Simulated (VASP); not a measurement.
NC3H9, 13 atoms in the cell. The cell holds a molecule in a box, 13 atoms: a = 14.163 Å, b = 14.663 Å, c = 15.163 Å, α = 90.00°, β = 90.00°, γ = 90.00°. 

| Quantity | Value |
| --- | --- |
| Program | VASP 6.6.1 |
| Task | single point |
| Functional | PBE |
| Potentials or basis | VASP PAW PBE potentials, release 64 (N, C, H) |
| Cutoff | 400 eV |
| k mesh | 1 × 1 × 1 |
| Occupations | gaussian, width 0.01 eV |
| Spin | no spin polarisation |
| Further INCAR settings | ALGO = Fast; EDIFF = 1e-06; NBANDS = 25; ISYM = 0 |

Potentials or basis: VASP PAW PBE potentials, release 64 (N, C, H).

Run with:

```sh
$ cat potpaw_PBE.64/N/POTCAR potpaw_PBE.64/C/POTCAR potpaw_PBE.64/H/POTCAR > POTCAR
$ mpirun -np 1 vasp_gam > vasp.out
```

Hardware: 1 thread of Intel(R) Xeon(R) 6975P-C (Granite Rapids) (shared host).

How long does it take, and how much memory?

Wall time 2.4 min on 1 thread of Intel(R) Xeon(R) 6975P-C (Granite Rapids) (shared host), peak memory 1.5 GiB. Counts: scf iterations 27, k points 1.
